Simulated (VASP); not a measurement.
Data:

```yaml
crystal:
  lattice:
    - [-1.62119, 1.62119, 1.62119]
    - [1.62119, -1.62119, 1.62119]
    - [1.62119, 1.62119, -1.62119]
  atoms:
    - { symbol: Nb, position: [0.00000, 0.00000, 0.00000] }
```

Computed with LDA (Ceperley-Alder, Perdew-Zunger), VASP's LDA PAW potentials (set 64) (plane waves; VASP 6.6.1). Numerical set-up: 480 eV cut-off, 18×18×18 Γ-centred mesh, first-order Methfessel-Paxton smearing of 0.10 eV, potentials Nb_sv.

Each row applies one change to this cell, which was relaxed at other settings and keeps the small stress of the first row; at a fixed cut-off the stress holds a Pulay part, so it need not integrate to ΔE exactly. Stress is in GPa, positive when the cell is compressed.

| change | ΔE (meV/atom) | σxx | σyy | σzz | largest shear component, with its sign (GPa) | largest force (eV/Å) |
|---|---|---|---|---|---|---|
| none | 0.0 | 0.55 | 0.55 | 0.55 | 0.00 | 0.000 |
| uniaxial strain of +0.5 % along z | -0.2 | -0.21 | -0.21 | -0.78 | 0.00 | 0.000 |
| uniaxial strain of -0.5 % along z | 0.9 | 1.32 | 1.32 | 1.88 | 0.00 | 0.000 |
| uniaxial strain of +1.0 % along z | 0.4 | -0.94 | -0.94 | -2.13 | 0.00 | 0.000 |
| uniaxial strain of -1.0 % along z | 2.4 | 2.09 | 2.09 | 3.23 | 0.00 | 0.000 |
| uniaxial strain of +1.5 % along z | 1.8 | -1.65 | -1.65 | -3.45 | 0.00 | 0.000 |
| uniaxial strain of -1.5 % along z | 4.7 | 2.87 | 2.87 | 4.62 | 0.00 | 0.000 |
| uniaxial strain of +2.0 % along z | [?] | [?] | [?] | [?] | [?] | [?] |
| uniaxial strain of -2.0 % along z | [?] | [?] | [?] | [?] | [?] | [?] |
| uniaxial strain of +2.5 % along z | 6.5 | -3.00 | -3.00 | -5.91 | 0.00 | 0.000 |
| uniaxial strain of -2.5 % along z | 11.5 | 4.54 | 4.54 | 7.44 | 0.00 | 0.000 |
| uniaxial strain of +3.0 % along z | 9.8 | -3.64 | -3.64 | -7.07 | 0.00 | 0.000 |
| uniaxial strain of -3.0 % along z | 16.0 | 5.50 | 5.50 | 8.78 | 0.00 | 0.000 |

Problem. Complete the blanks.

Solution. 
- uniaxial strain of -2.0 % along z, ΔE (meV/atom): 7.7
- uniaxial strain of -2.0 % along z, σxx: 3.67
- uniaxial strain of -2.0 % along z, σyy: 3.67
- uniaxial strain of -2.0 % along z, σzz: 6.03
- uniaxial strain of -2.0 % along z, largest shear component, with its sign (GPa): 0.00
- uniaxial strain of -2.0 % along z, largest force (eV/Å): 0.000
- uniaxial strain of +2.0 % along z, ΔE (meV/atom): 3.8
- uniaxial strain of +2.0 % along z, σxx: -2.34
- uniaxial strain of +2.0 % along z, σyy: -2.34
- uniaxial strain of +2.0 % along z, σzz: -4.71
- uniaxial strain of +2.0 % along z, largest shear component, with its sign (GPa): 0.00
- uniaxial strain of +2.0 % along z, largest force (eV/Å): 0.000

Failed runs are left out, and for metals the shear rows, which the mesh's noise covers.

The compound is Nb in the bcc structure.
